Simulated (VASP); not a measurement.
These are vdW-DF2, VASP's PBE PAW potentials (set 64) (plane waves; VASP 6.6.1) values and carry that method's errors.

Input for VASP

### INCAR
```
# general
SYSTEM   = PbI2
PREC     = Accurate
ENCUT    = 520   # plane-wave cut-off (eV)
LREAL    = .FALSE.   # projection in real space or not
LASPH    = .TRUE.   # aspherical one-centre terms

# electronic loop
EDIFF    = 1E-7   # SCF stop (eV)
NELM     = 100   # most electronic steps
ALGO     = Normal
LMAXMIX  = 4

# smearing
ISMEAR   = 0
SIGMA    = 0.05   # width (eV)

# functional
GGA      = ML
LUSE_VDW = .TRUE.
AGGAC    = 0.0
ZAB_VDW  = -1.8867

# ions
IBRION   = 2   # conjugate gradients
NSW      = 30
ISIF     = 4   # ions and shape, fixed volume
EDIFFG   = -0.01   # ionic stop

# output
LWAVE    = .FALSE.
LCHARG   = .FALSE.
```

POSCAR:
```
PbI2
1
    2.4161599294    -4.1849119410     0.0000000000
    2.4161599294     4.1849119410     0.0000000000
    0.0000000000     0.0000000000     7.2345226211
Pb I
1 2
Direct
  0.0000000000   0.0000000000   0.0000000000
  0.3333330000   0.6666670000   0.2681670628
  0.6666670000   0.3333330000   0.7318329372
```

**KPOINTS**
```
Automatic mesh
0
Gamma
6 6 3
0 0 0
```

POTCAR, in this order: Pb_d I (PBE.64 set). Program: vasp_std.

The resulting files:

OUTCAR:
```
 ion  position               nearest neighbor table
   1  0.000  0.000  0.000-   2 3.40   3 3.40   3 3.40   2 3.40   3 3.40   2 3.40
   2  0.333  0.667  0.268-   1 3.40   1 3.40   1 3.40
   3  0.667  0.333  0.732-   1 3.40   1 3.40   1 3.40
  LATTYP: Found a hexagonal cell.
 ALAT       =     4.8323200182
 C/A-ratio  =     1.4971116552
 Subroutine PRICEL returns:
 Original cell was already a primitive cell.
 Subroutine GETGRP returns: Found 12 space group operations
The static configuration has the point symmetry D_3d.
The dynamic configuration has the point symmetry D_3d.
 Subroutine INISYM returns: Found 12 space group operations
 Subroutine IBZKPT returns following result:
 Found     17 irreducible k-points:

 Following reciprocal coordinates:
            Coordinates               Weight
  0.000000  0.000000  0.000000      1.000000
  0.166667  0.000000  0.000000      6.000000
  0.333333  0.000000  0.000000      6.000000
  0.500000  0.000000  0.000000      3.000000
  0.166667  0.166667  0.000000      6.000000
  0.333333  0.166667  0.000000     12.000000
  0.333333  0.333333  0.000000      2.000000
...
```

File OSZICAR:
```
       N       E                     dE             d eps       ncg     rms          rms(c)
DAV:   1     0.239273080956E+03    0.23927E+03   -0.11603E+04   612   0.134E+03
DAV:   2     0.201648960702E+02   -0.21911E+03   -0.21337E+03   742   0.322E+02
DAV:   3    -0.111325063071E+01   -0.21278E+02   -0.20565E+02   750   0.104E+02
DAV:   4    -0.189204514390E+01   -0.77879E+00   -0.77704E+00   826   0.260E+01
DAV:   5    -0.190525444276E+01   -0.13209E-01   -0.13208E-01   738   0.281E+00    0.266E+00
DAV:   6    -0.149262644813E+01    0.41263E+00   -0.11310E+00   730   0.691E+00    0.178E+00
DAV:   7    -0.147421320795E+01    0.18413E-01   -0.26899E-01   716   0.269E+00    0.102E+00
DAV:   8    -0.147513023640E+01   -0.91703E-03   -0.33883E-02   650   0.156E+00    0.210E-01
DAV:   9    -0.147446444027E+01    0.66580E-03   -0.11421E-02   658   0.658E-01    0.777E-02
DAV:  10    -0.147448994672E+01   -0.25506E-04   -0.10900E-03   646   0.255E-01    0.440E-02
DAV:  11    -0.147454239205E+01   -0.52445E-04   -0.17359E-04   644   0.112E-01    0.738E-03
DAV:  12    -0.147454049789E+01    0.18942E-05   -0.23736E-05   794   0.307E-02    0.404E-03
DAV:  13    -0.147454023411E+01    0.26378E-06   -0.44460E-06   644   0.149E-02    0.398E-03
DAV:  14    -0.147454030536E+01   -0.71254E-07   -0.29676E-07   658   0.380E-03
   1 F= -.14745403E+01 E0= -.14745403E+01  d E =-.147454E+01
       N       E                     dE             d eps       ncg     rms          rms(c)
DAV:   1    -0.147562581473E+01   -0.10856E-02   -0.56014E-02   612   0.110E+00    0.792E-02
DAV:   2    -0.147582137903E+01   -0.19556E-03   -0.23675E-03   640   0.317E-01    0.313E-02
DAV:   3    -0.147581404412E+01    0.73349E-05   -0.48168E-05   704   0.603E-02    0.246E-02
DAV:   4    -0.147580942875E+01    0.46154E-05   -0.12704E-05   658   0.334E-02    0.103E-02
DAV:   5    -0.147580969813E+01   -0.26938E-06   -0.36180E-06   760   0.163E-02    0.267E-03
DAV:   6    -0.147580969527E+01    0.28585E-08   -0.22519E-07   570   0.401E-03
   2 F= -.14758097E+01 E0= -.14758097E+01  d E =-.126939E-02
       N       E                     dE             d eps       ncg     rms          rms(c)
DAV:   1    -0.147674821727E+01   -0.93852E-03   -0.50387E-01   612   0.329E+00    0.243E-01
DAV:   2    -0.147850614572E+01   -0.17579E-02   -0.21312E-02   636   0.936E-01    0.920E-02
DAV:   3    -0.147843551829E+01    0.70627E-04   -0.43287E-04   702   0.180E-01    0.721E-02
DAV:   4    -0.147838631974E+01    0.49199E-04   -0.11625E-04   658   0.980E-02    0.306E-02
DAV:   5    -0.147838545129E+01    0.86844E-06   -0.32623E-05   710   0.476E-02    0.767E-03
DAV:   6    -0.147838543339E+01    0.17898E-07   -0.20756E-06   734   0.119E-02    0.687E-03
DAV:   7    -0.147838556542E+01   -0.13202E-06   -0.25753E-07   642   0.517E-03    0.175E-03
DAV:   8    -0.147838550906E+01    0.56359E-07   -0.15129E-07   362   0.299E-03
   3 F= -.14783855E+01 E0= -.14783855E+01  d E =-.384520E-02
       N       E                     dE             d eps       ncg     rms          rms(c)
DAV:   1    -0.147136265700E+01    0.70229E-02   -0.20167E+00   612   0.658E+00    0.503E-01
DAV:   2    -0.147844642302E+01   -0.70838E-02   -0.85863E-02   638   0.184E+00    0.184E-01
DAV:   3    -0.147815792754E+01    0.28850E-03   -0.17285E-03   700   0.357E-01    0.144E-01
DAV:   4    -0.147794521718E+01    0.21271E-03   -0.49108E-04   674   0.196E-01    0.611E-02
DAV:   5    -0.147794006710E+01    0.51501E-05   -0.13596E-04   648   0.940E-02    0.142E-02
DAV:   6    -0.147793976378E+01    0.30332E-06   -0.85361E-06   762   0.246E-02    0.134E-02
DAV:   7    -0.147793996778E+01   -0.20400E-06   -0.11108E-06   664   0.105E-02    0.347E-03
DAV:   8    -0.147793981817E+01    0.14961E-06   -0.67728E-07   634   0.603E-03    0.129E-03
DAV:   9    -0.147793981284E+01    0.53287E-08   -0.97733E-08   362   0.231E-03
   4 F= -.14779398E+01 E0= -.14779398E+01  d E =-.339951E-02
       N       E                     dE             d eps       ncg     rms          rms(c)
DAV:   1    -0.147704435704E+01    0.89546E-03   -0.63694E-01   612   0.369E+00    0.267E-01
DAV:   2    -0.147929878279E+01   -0.22544E-02   -0.27200E-02   648   0.104E+00    0.105E-01
DAV:   3    -0.147919280191E+01    0.10598E-03   -0.56044E-04   700   0.198E-01    0.829E-02
DAV:   4    -0.147912158840E+01    0.71214E-04   -0.15185E-04   674   0.105E-01    0.356E-02
DAV:   5    -0.147911460158E+01    0.69868E-05   -0.40111E-05   722   0.552E-02    0.904E-03
DAV:   6    -0.147911450349E+01    0.98095E-07   -0.29938E-06   774   0.144E-02    0.833E-03
DAV:   7    -0.147911429737E+01    0.20612E-06   -0.27138E-07   566   0.590E-03    0.117E-03
DAV:   8    -0.147911432521E+01   -0.27842E-07   -0.17958E-07   370   0.370E-03
   5 F= -.14791143E+01 E0= -.14791143E+01  d E =-.457402E-02
       N       E                     dE             d eps       ncg     rms          rms(c)
DAV:   1    -0.148014372784E+01   -0.10294E-02   -0.58666E-02   612   0.171E+00    0.159E-01
DAV:   2    -0.147963788630E+01    0.50584E-03   -0.21588E-03   702   0.456E-01    0.921E-02
DAV:   3    -0.147934460264E+01    0.29328E-03   -0.40608E-04   650   0.213E-01    0.384E-02
DAV:   4    -0.147931168720E+01    0.32915E-04   -0.95146E-05   774   0.106E-01    0.833E-03
DAV:   5    -0.147931137670E+01    0.31050E-06   -0.80083E-06   752   0.247E-02    0.586E-03
DAV:   6    -0.147931123172E+01    0.14497E-06   -0.60259E-07   642   0.704E-03    0.145E-03
DAV:   7    -0.147931123335E+01   -0.16225E-08   -0.88904E-08   414   0.256E-03
   6 F= -.14793112E+01 E0= -.14793112E+01  d E =-.196908E-03
       N       E                     dE             d eps       ncg     rms          rms(c)
DAV:   1    -0.148346148821E+01   -0.41503E-02   -0.27903E-01   612   0.371E+00    0.346E-01
DAV:   2    -0.148104929158E+01    0.24122E-02   -0.10335E-02   702   0.928E-01    0.201E-01
DAV:   3    -0.147965718013E+01    0.13921E-02   -0.19330E-03   650   0.375E-01    0.849E-02
DAV:   4    -0.147948859143E+01    0.16859E-03   -0.41517E-04   726   0.221E-01    0.180E-02
DAV:   5    -0.147948792760E+01    0.66383E-06   -0.42968E-05   744   0.552E-02    0.132E-02
DAV:   6    -0.147948749250E+01    0.43511E-06   -0.27767E-06   640   0.152E-02    0.365E-03
DAV:   7    -0.147948755016E+01   -0.57660E-07   -0.57571E-07   672   0.610E-03
   7 F= -.14794876E+01 E0= -.14794876E+01  d E =-.373225E-03
```

OUTCAR:
```
------------------------ aborting loop because EDIFF is reached ----------------------------------------
  FORCE on cell =-STRESS in cart. coord.  units (eV):
  Direction    XX          YY          ZZ          XY          YZ          ZX
  --------------------------------------------------------------------------------------
  Total       -0.2544068     -0.2544069     -0.2545539     -0.0000000      0.0000000      0.0000000
  in kB       -2.7860409     -2.7860411     -2.7876509     -0.0000000      0.0000000      0.0000000
  external PRESSURE =      -2.7865777 kB  Pullay stress =       0.0000000 kB
  volume of cell :      146.30
      direct lattice vectors                 reciprocal lattice vectors
     2.404142820 -4.164097662  0.000000000     0.207974333 -0.120074033  0.000000000
     2.404142820  4.164097662 -0.000000000     0.207974333  0.120074033  0.000000000
    -0.000000000 -0.000000000  7.307026965    -0.000000000  0.000000000  0.136854565
  FREE ENERGIE OF THE ION-ELECTRON SYSTEM (eV)
  ---------------------------------------------------
  free  energy   TOTEN  =        -1.4794875502 eV

  energy  without entropy=       -1.4794875502  energy(sigma->0) =       -1.47948755

 reached required accuracy - stopping structural energy minimisation
```
(Selected blocks of OUTCAR.)

File CONTCAR:
```
PbI2
   1.00000000000000
     2.4041428204464670   -4.1640976622179773    0.0000000000000000
     2.4041428204464670    4.1640976622179773   -0.0000000000000000
    -0.0000000000000000   -0.0000000000000000    7.3070269654650382
  Pb              I
     1     2
Direct
     0.0000000000000000    0.0000000000000000    0.0000000000000000
     0.3333330000000032    0.6666669999999968    0.2626434629853810
     0.6666669999999968    0.3333330000000032    0.7373565370146189
```

The compound is PbI2 in the 1T layered structure. This cell is one point of a volume scan, at 1.03 of the reference volume. Symmetry was kept, so distortions that lower it aren't found.
